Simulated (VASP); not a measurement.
VASP ran on this input.

**POSCAR**
```
Li
1
   -1.7799000000     1.7799000000     1.7799000000
    1.7799000000    -1.7799000000     1.7799000000
    1.7799000000     1.7799000000    -1.7799000000
Li
1
Direct
  0.0000000000   0.0000000000   0.0000000000
```

**KPOINTS**
```
Automatic mesh
0
Gamma
11 11 11
0 0 0
```

### INCAR
```
SYSTEM = Li
PREC = Accurate
ENCUT = 520
EDIFF = 1E-6
NELM = 100
ALGO = Normal
LREAL = .FALSE.
LASPH = .TRUE.
ISMEAR = 1
SIGMA = 0.1
LWAVE = .FALSE.
LCHARG = .FALSE.
ISIF = 2
METAGGA = R2SCAN
LEPSILON = .TRUE.
```

POTCAR, in this order: Li_sv (PBE.64 set). Program: vasp_std.

The run wrote:

standard output:
```
 POSCAR found type information on POSCAR Li
 POSCAR found :  1 types and       1 ions
 Reading from existing POTCAR
 Reading from existing POTCAR

 -----------------------------------------------------------------------------
|                                                                             |
|               ----> ADVICE to this user running VASP <----                  |
|                                                                             |
|     You enforced a specific xc type in the INCAR file but a different       |
|     type was found in the POTCAR file.                                      |
|     I HOPE YOU KNOW WHAT YOU ARE DOING!                                     |
|                                                                             |
 -----------------------------------------------------------------------------

 LDA part: xc-table for (None), standard interpolation
 POSCAR, INCAR and KPOINTS ok, starting setup
 WAVECAR not read
 entering main loop
       N       E                     dE             d eps       ncg     rms          rms(c)
DAV:   1     0.260659298536E+00    0.26066E+00   -0.72778E+02   560   0.428E+02
DAV:   2    -0.247091485510E+01   -0.27316E+01   -0.25929E+01   800   0.648E+01
DAV:   3    -0.264342930100E+01   -0.17251E+00   -0.17194E+00   725   0.112E+01
DAV:   4    -0.264780816202E+01   -0.43789E-02   -0.43789E-02   730   0.178E+00
DAV:   5    -0.264783129650E+01   -0.23134E-04   -0.23135E-04   740   0.143E-01    0.111E-01
DAV:   6    -0.237829352192E+01    0.26954E+00   -0.13143E-01   860   0.278E+00    0.262E-01
DAV:   7    -0.237748677975E+01    0.80674E-03   -0.29813E-04   630   0.234E-01    0.313E-01
DAV:   8    -0.238213271162E+01   -0.46459E-02   -0.81474E-03   610   0.848E-01    0.167E-02
DAV:   9    -0.238219784683E+01   -0.65135E-04   -0.17153E-04   695   0.172E-01    0.733E-03
DAV:  10    -0.238234296125E+01   -0.14511E-03   -0.11879E-04   655   0.829E-02    0.694E-03
DAV:  11    -0.238239033873E+01   -0.47377E-04   -0.16201E-05   670   0.360E-02    0.683E-03
DAV:  12    -0.238243756665E+01   -0.47228E-04   -0.16374E-05   605   0.316E-02    0.101E-03
DAV:  13    -0.238244292485E+01   -0.53582E-05   -0.42314E-07   700   0.694E-03    0.255E-04
DAV:  14    -0.238244264838E+01    0.27647E-06   -0.10768E-08   330   0.149E-03
   1 F= -.23824426E+01 E0= -.23821975E+01  d E =-.735545E-03

 -----------------------------------------------------------------------------
|                                                                             |
|     EEEEEEE  RRRRRR   RRRRRR   OOOOOOO  RRRRRR      ###     ###     ###     |
|     E        R     R  R     R  O     O  R     R     ###     ###     ###     |
|     E        R     R  R     R  O     O  R     R     ###     ###     ###     |
|     EEEEE    RRRRRR   RRRRRR   O     O  RRRRRR       #       #       #      |
|     E        R   R    R   R    O     O  R   R                               |
|     E        R    R   R    R   O     O  R    R      ###     ###     ###     |
|     EEEEEEE  R     R  R     R  OOOOOOO  R     R     ###     ###     ###     |
|                                                                             |
|     You have switched on METAGGA and linear-response routines. This         |
|     combination is currently not supported. If you have selected            |
|     LEPSILON=.TRUE., you can try using LCALCEPS=.TRUE. instead. In all      |
|     other cases, VASP will stop. SOOO sorry...                              |
|                                                                             |
|       ---->  I REFUSE TO CONTINUE WITH THIS SICK JOB ... BYE!!! <----       |
|                                                                             |
 -----------------------------------------------------------------------------
```

Problem. Read input and log: which fault does this run have?
A. LEPSILON was set with a meta-GGA
B. EDIFFG is positive, so the stop tests the energy change and not the forces
C. LDA potentials were taken and GGA is not set, so the run is LDA and not PBE
D. the lattice vectors form a left-handed set

Solution. A, LEPSILON was set with a meta-GGA. VASP stops with an error: You have switched on METAGGA and linear-response routines. This combination is currently not supported. If you have selected LEPSILON=.TRUE., you can try using LCALCEPS=.TRUE. instead. In all other cases, VASP will stop. SOOO sorry... ----> I REFUSE TO CONTINUE WITH THIS SICK JOB ... BYE!!! <----

For an insulator, the mend is a GGA with LEPSILON, or finite fields (LCALCEPS) with the meta-GGA. But bcc Li is a metal and has no finite static dielectric constant, so here LEPSILON should be left out altogether. The plain static run on this cell (PBE GGA, plane waves, VASP's PBE PAW potentials (set 64)) converges, and its OSZICAR ends with
```
   1 F= -.18985842E+01 E0= -.18983525E+01  d E =-.694981E-03
```

The compound is Li in the bcc structure. The cell was not relaxed at this level.
